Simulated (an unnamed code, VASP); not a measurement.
**NbBPSeO (2H-NbOSe under honeycomb BP, AB): VASP beside the unnamed code**

Aim: how closely do two programs agree when they are given the same cell, functional and k mesh? Of the first pair: The structure shown is the start of the unnamed-code relaxation below; VASP solves that cell, so the two are compared at the walk's first step.

Method: plane waves, with VASP 6.6.1 beside it; PBE with D3(BJ), in the unnamed code.

## 1. Starting point

The cell holds 5 atoms: 1 Se, 1 Nb, 1 O, 1 P and 1 B. Cell: a = 3.210 Å, b = 3.210 Å, c = 36.019 Å, α = 90.0°, β = 90.0°, γ = 120.0°. Vacuum lies along c. The height across the vacuum is the one that the program set for its solve, not the one typed.

## 2. The unnamed code: relaxation, PBE with D3(BJ)

The unnamed code runs on its default PAW (the set named soft_2) files.

The two programs are compared at the cell with which this relaxation starts, whose forces are those of its first step.

input.yaml reads:

```yaml
crystal:
  lattice:
    - [3.210116, 0.0, 0.0]
    - [-1.605058, 2.7800420051, 0.0]
    - [0.0, 0.0, 24.109287071]
  atoms:
    - { symbol: Se, position: [0.3333333333, 0.6666666667, 0.3733001301] }
    - { symbol: Nb, position: [0.0, 0.0, 0.4545078798] }
    - { symbol: O, position: [0.3333333333, 0.6666666667, 0.5001926036] }
    - { symbol: P, position: [0.0, 0.0, 0.6266998699] }
    - { symbol: B, position: [0.6666666667, 0.3333333333, 0.6266998699] }
  periodic: [true, true, false]
kpoints:
  mp_grid: { grid: [12, 12, 1] }
hamiltonian:
  xc: pbe
  dispersion: d3bj
scf:
  occupations: { method: fermi_dirac, width: 0.05 }
relax:
  f_tol: 0.01
  max_steps: 90
  cell: {}
```

Started as:

```sh
$ dft run input.yaml --threads 4 --pin off --max-ram 8192MiB --backend cpu --events-out ev --progress --plain --runs-dir out
```

Numbers of over 12 decimals in the logs are rounded to 6 here.

What it wrote:

```text
Warning: crystal.periodic: the lattice vector that does not repeat stood 0.000° off the slab's normal, 24.109 Å along it as the deck builds it. The run solves the slab on a vector along the normal, 36.019 Å long, with every atom where it was (on the deck's vector they left 18.00 Å outside them, and the widest stretch free of ions among them is 3.05 Å). A fractional position that the run reports is one of the run's ce [...]
crystal.periodic: the lattice vector that does not repeat stood 0.000° off the slab's normal, 24.109 Å along it as the deck builds it. The run solves the slab on a vector along the normal, 36.019 Å long, with every atom where it was (on the deck's vector they left 18.00 Å outside them, and the widest stretch free of ions among them is 3.05 Å). A fractional position that the run reports is one of the run's cell, which [...]
Engine: dft, aarch64-unknown-linux-gnu
Pseudopotentials: kind: paw
Pseudopotential: Se, paw, valence charge 16, recommended cutoff 420 eV (normal), Se.paw
Pseudopotential: Nb, paw, valence charge 13, recommended cutoff 420 eV (normal), Nb.paw
Pseudopotential: O, paw, valence charge 6, recommended cutoff 420 eV (normal), O.paw
Pseudopotential: P, paw, valence charge 5, recommended cutoff 420 eV (normal), P.paw
Pseudopotential: B, paw, valence charge 3, recommended cutoff 420 eV (normal), B.paw
Functional definition: PBE
  parameter kappa = 0.804
  parameter beta = 0.066725
  exchange = pbe_x(kappa = kappa, mu = beta*pi^2/3)
  correlation = pbe_c(beta = beta)
Crystal: 5 atoms, lattice volume = 321.439 Å³
Basis set: ecut = 420 eV, 6349 PW (Γ), exchange–correlation on 48×48×486 points (8 copies of the dense FFT grid, shifted against one another)
Bands: 27, of which v1, the nominal top of the filled ones, is band 22 counted from 1 (21 counted from 0)
Symmetry: 6 space group operations
Space group: P3m1 (ITA 156), of the structure as read, at distance tolerance 6.9e-5 Å
k-points: 19 of 144 (time reversal used)
Non-local potential: Se, projectors of the file, l = 0: 2, l = 1: 2, l = 2: 3, l = 3: 1
Non-local potential: Nb, projectors of the file, l = 0: 3, l = 1: 2, l = 2: 2, l = 3: 1
Non-local potential: O, projectors of the file, l = 0: 2, l = 1: 2, l = 2: 1
Non-local potential: P, projectors of the file, l = 0: 2, l = 1: 2, l = 2: 2
Non-local potential: B, projectors of the file, l = 0: 2, l = 1: 2, l = 2: 1
PAW form: soft (Blöchl's): semilocal exchange-correlation on the pseudo side does not see the compensation charge
PAW one-centre angular grid: Se, 590 points (default); XC on 64 Gauss nodes
[...]
SCF iter   3: F=—  HF=-11503.661229 eV  |F-HF|=—  |Δ(HF+E_count)|=   2.23e-2  Δρ=6.23e-4  dr2=3.10e-3  ethr=2.31e-4  ⟨swp⟩=3.8  Hψ=926  notcnv=0
SCF iter   4: F=—  HF=-11503.661133 eV  |F-HF|=—  |Δ(HF+E_count)|=   9.55e-5  Δρ=2.08e-4  dr2=4.01e-4  ethr=7.21e-6  ⟨swp⟩=2.8  Hψ=873  notcnv=0
SCF iter   5: F=—  HF=-11503.661157 eV  |F-HF|=—  |Δ(HF+E_count)|=   2.44e-5  Δρ=7.31e-5  dr2=5.99e-5  ethr=9.34e-7  ⟨swp⟩=2.3  Hψ=759  notcnv=0
SCF iter   6: F=—  HF=-11503.661157 eV  |F-HF|=—  |Δ(HF+E_count)|=   7.85e-7  Δρ=3.32e-5  dr2=1.30e-5  ethr=1.39e-7  ⟨swp⟩=3.5  Hψ=914  notcnv=0
SCF iter   7: F=—  HF=-11503.661158 eV  |F-HF|=—  |Δ(HF+E_count)|=   1.26e-6  Δρ=1.38e-5  dr2=5.67e-7  ethr=3.02e-8  ⟨swp⟩=2.5  Hψ=692  notcnv=0
SCF iter   8: F=-11503.661161 eV  HF=-11503.661160 eV  |F-HF|=1.10e-6  |Δ(HF+E_count)|=   1.73e-6  Δρ=6.63e-6  dr2=1.28e-7  ethr=1.16e-9  ⟨swp⟩=6.9  Hψ=2305  notcnv=0
SCF 5 converged in 8 iterations: F = -11503.661161 eV  dr2 = 1.28e-7
relax step   5: F+E_penalty+E_count = -11503.66116079 eV  Δ(F+E_penalty+E_count) = -8.194e-3 eV  max|allowed force component| = 1.097e-1 eV/Å  Δτ_max = 0.0907 Å  P = -0.093 N/m  Ω = 319.827 Å³  energy of the carried Pulay correction = +4.819e-4 eV  fix = [c, alpha, beta]  reactions: c -0.000 N/m  (8 SCF iters, dr2 threshold 5.00e-7 eV, accepted)
[...]
relax step   6: F+E_penalty+E_count = -11503.66186358 eV  Δ(F+E_penalty+E_count) = -7.028e-4 eV  max|allowed force component| = 3.458e-2 eV/Å  Δτ_max = 0.0369 Å  P = -0.015 N/m  Ω = 319.737 Å³  energy of the carried Pulay correction = +5.090e-4 eV  fix = [c, alpha, beta]  reactions: c -0.000 N/m  (7 SCF iters, dr2 threshold 5.00e-7 eV, accepted)
[...]
relax step   7: F+E_penalty+E_count = -11503.66196005 eV  Δ(F+E_penalty+E_count) = -9.647e-5 eV  max|allowed force component| = 1.802e-3 eV/Å  Δτ_max = 0.0073 Å  P = +0.012 N/m  Ω = 319.728 Å³  energy of the carried Pulay correction = +5.118e-4 eV  fix = [c, alpha, beta]  reactions: c +0.000 N/m  (7 SCF iters, dr2 threshold 7.48e-8 eV, accepted)
[...]
relax step   8: F+E_penalty+E_count = -11503.66142765 eV  Δ(F+E_penalty+E_count) = +5.324e-4 eV  max|allowed force component| = 1.748e-3 eV/Å  Δτ_max = 0.0000 Å  P = -0.000 N/m  Ω = 319.728 Å³  fix = [c, alpha, beta]  reactions: c -0.000 N/m  stress off target by 3.09e-4 N/m on what of the cell is left free  SCF on the basis re-selected at this cell (its energy is not comparable with the rows above)  (7 SCF iters)
basis re-selected at this cell: Δ(F+E_penalty+E_count) = +5.324e-4 eV, ΔP = -0.012 N/m vs the last step (what re-selecting the basis moved, of the pressure what is left beyond the Pulay correction that the steps carried, after the strain that the cell walked since its last selection, with what the two solves' SCF thresholds leave and, on support functions, any second-order correction that the steps lacked; it is no m [...]
SCF converged after 7 iterations
Free energy (F): -11503.661428 eV
Harris-Foulkes:  -11503.661428 eV  (|F-HF|=2.31e-10)
Internal energy: -11503.621213 eV  (E = F + TS)
E sigma→0 (E₀):  -11503.641320 eV
Entropy (-TS):   -0.040215 eV (-8.043 meV/atom)
Fermi energy:    -5.193625 eV
--- Per-component energies (eV) ---
  E_band       = -1153.703858
  E_kinetic    = 807.127641
  E_local      = -128913.540155  (includes V_loc(G=0)·N_el)
  E_nonlocal   = -383.403544
  E_hartree    = 63886.687119
  E_xc         = -447.238511
  E_vxc        = -504.125635  (∫ρ·V_xc dr)
  E_paw        = -5789.848328  (= ΣΔE_a)
  E_vpaw       = 66.862072  (= ΣTr[D̂ρ^β])
  E_aug_tail   = 0.001858  (compensation charges beyond the density's cutoff)
  E_ewald      = 59337.846941
  E_disp       = -1.254232  (pairwise vdW)
  E_smearing   = -0.040215  (= −TS)
  E_closure    = 0.000000  (closes the sum)
  Σ components = -11503.661428   (vs F -11503.661428, Δ=0.00e0)
--- Forces (eV/Å), atoms counted from 1 ---
  atom   1  Se     0.00000000     0.00000000     0.00015054
  atom   2  Nb     0.00000000     0.00000000     0.00016050
  atom   3  O      0.00000000     0.00000000    -0.00174805
  atom   4  P      0.00000000     0.00000000     0.00059011
  atom   5  B      0.00000000     0.00000000     0.00084573
  max |Σ_I F_I| component: 1.17e-6 eV/Å
--- 2D stress c σ (N/m, compression-positive) ---
       -0.000309       0.000000      -0.000000
        0.000000      -0.000309      -0.000000
       -0.000000      -0.000000      -0.000000
  P = ½ c Tr σ = -0.0003 N/m
--- Relaxed structure (7 steps of the walk, 7 accepted, 1 SCFs on fresh bases) ---
  F+E_penalty+E_count = -11503.66142765 eV   max|allowed force component| = 1.748e-3 eV/Å   (the final SCF, on the basis selected at the relaxed cell)
  cell:  # Å, volume = 319.7278 Å³
    - [3.201560, 0, 0]
    - [-1.600780, 2.772632, 0]
    - [0, 0, 36.018574]
  atoms:
    - { symbol: Se, position: [0.333333, 0.666667, 0.255642] }
    - { symbol: Nb, position: [5.470647026286586e-17, 4.4408920969819904e-18, 0.306241] }
    - { symbol: O, position: [0.333333, 0.666667, 0.333895] }
    - { symbol: P, position: [4.6548134906251545e-17, 4.440892096981957e-18, 0.415828] }
    - { symbol: B, position: [0.666667, 0.333333, 0.416273] }
```

It took 40 s on 4 threads of Arm Neoverse V1, shared host; peak memory 0.69 GiB.

## 3. VASP: single point, PBE with D3(BJ), start cell, pair 1

The same cell, functional, mesh and smearing now go to VASP, with its own data sets.

Lines of VASP's logs that name or quote its potential files are left out.

INCAR reads:

```
SYSTEM = NbBPSeO
PREC = Accurate
ENCUT = 520
EDIFF = 1E-06
NELM = 120
ISMEAR = -1
SIGMA = 0.05
LREAL = .FALSE.
ALGO = Normal
GGA = PE
IVDW = 12
NBANDS = 22
LASPH = .TRUE.
LORBIT = 11
LWAVE = .FALSE.
LCHARG = .FALSE.
ISIF = 2
LDIPOL = .TRUE.
IDIPOL = 3
DIPOL = 0.5 0.5 0.346
LVHAR = .TRUE.
GGA_COMPAT = .FALSE.
NELMDL = -8
KPAR = 2
```

POSCAR reads:

```
NbBPSeO
1.0
    3.2101160000      0.0000000000      0.0000000000
   -1.6050580000      2.7800420000      0.0000000000
    0.0000000000      0.0000000000     36.0185740000
Se Nb O P B
1 1 1 1 1
Direct
    0.3333332734      0.6666665468      0.2498710804
    0.9999999401      0.9999998801      0.3042280630
    0.3333332734      0.6666665468      0.3348074524
    0.9999999401      0.9999998801      0.4194859852
    0.6666666067      0.3333332135      0.4194859852
```

KPOINTS reads:

```
Automatic mesh
0
Gamma
12 12 1
0 0 0
```

PAW data sets: Se, Nb_sv, O, P and B (PBE family, release 64).

Started as:

```sh
$ mpirun -np 2 vasp_std
```

What it wrote:

```text
[banner, memory and clock lines left out]
running    2 mpi-ranks, on    1 nodes
 distrk:  each k-point on    1 cores,    2 groups
 distr:  one band on    1 cores,    1 groups

 POSCAR found type information on POSCAR SeNbO P B
 POSCAR found :  5 types and       5 ions
 LDA part: xc-table for (Slater+PW92), standard interpolation
 POSCAR, INCAR and KPOINTS ok, starting setup
 FFT: planning ... GRIDC
 FFT: planning ... GRID_SOFT
 FFT: planning ... GRID
 WAVECAR not read
 entering main loop
       N       E                     dE             d eps       ncg     rms          rms(c)
DAV:   1     0.258858023338E+03    0.25886E+03   -0.14069E+04  1044   0.112E+03
DAV:   2    -0.338901301315E+01   -0.26225E+03   -0.25335E+03  1254   0.298E+02
DAV:   3    -0.377230640503E+02   -0.34334E+02   -0.33863E+02  1380   0.103E+02
DAV:   4    -0.392531067228E+02   -0.15300E+01   -0.15106E+01  1288   0.242E+01
DAV:   5    -0.393015422467E+02   -0.48436E-01   -0.48216E-01  1310   0.326E+00
DAV:   6    -0.393037297122E+02   -0.21875E-02   -0.21848E-02  1294   0.793E-01
DAV:   7    -0.393037715940E+02   -0.41882E-04   -0.41850E-04  1348   0.974E-02
DAV:   8    -0.393037739619E+02   -0.23679E-05   -0.23668E-05  1294   0.204E-02    0.139E+01
DAV:   9    -0.365922703928E+02    0.27115E+01   -0.31681E+01  1288   0.329E+01    0.868E+00
DAV:  10    -0.354622821228E+02    0.11300E+01   -0.60193E+00  1258   0.223E+01    0.439E+00
DAV:  11    -0.352586974616E+02    0.20358E+00   -0.77693E+00  1164   0.103E+01    0.206E+00
DAV:  12    -0.351380234465E+02    0.12067E+00   -0.38483E-01  1072   0.537E+00    0.102E+00
DAV:  13    -0.351126829384E+02    0.25341E-01   -0.99409E-02  1136   0.249E+00    0.542E-01
DAV:  14    -0.351079317462E+02    0.47512E-02   -0.22708E-02  1100   0.110E+00    0.304E-01
[...]
DAV:  23    -0.351070430855E+02   -0.50746E-04   -0.14500E-06   828   0.825E-03    0.233E-03
DAV:  24    -0.351070736677E+02   -0.30582E-04   -0.13245E-06   850   0.500E-03    0.204E-03
DAV:  25    -0.351071007659E+02   -0.27098E-04   -0.85351E-07   800   0.450E-03    0.949E-04
DAV:  26    -0.351071088106E+02   -0.80446E-05   -0.12715E-07   604   0.189E-03    0.717E-04
DAV:  27    -0.351071153505E+02   -0.65399E-05   -0.17735E-07   604   0.151E-03    0.233E-04
DAV:  28    -0.351071187235E+02   -0.33730E-05   -0.13064E-07   598   0.131E-03    0.255E-04
DAV:  29    -0.351071200919E+02   -0.13684E-05   -0.39720E-08   550   0.972E-04    0.138E-04
DAV:  30    -0.351071210911E+02   -0.99921E-06   -0.37586E-08   562   0.738E-04
   1 F= -.36309332E+02 E0= -.36288040E+02  d E =-.425839E-01
```

[end of part 1 of 2]

[Lines on the potential files, build, host, timing and source positions are cut from VASP's logs without a mark.]

[Logs are printed without paths, hosts, clocks, repeated set-up lines and the standing remarks that a program may print on its own settings, such as how far it seeks lower states.]

[Hosts, paths, dates, database ids (printed as entryN), source tags and the programs' standing remarks are cut or masked in the printed files.]

[VASP runs that did not converge can be left out without a line of their own.]
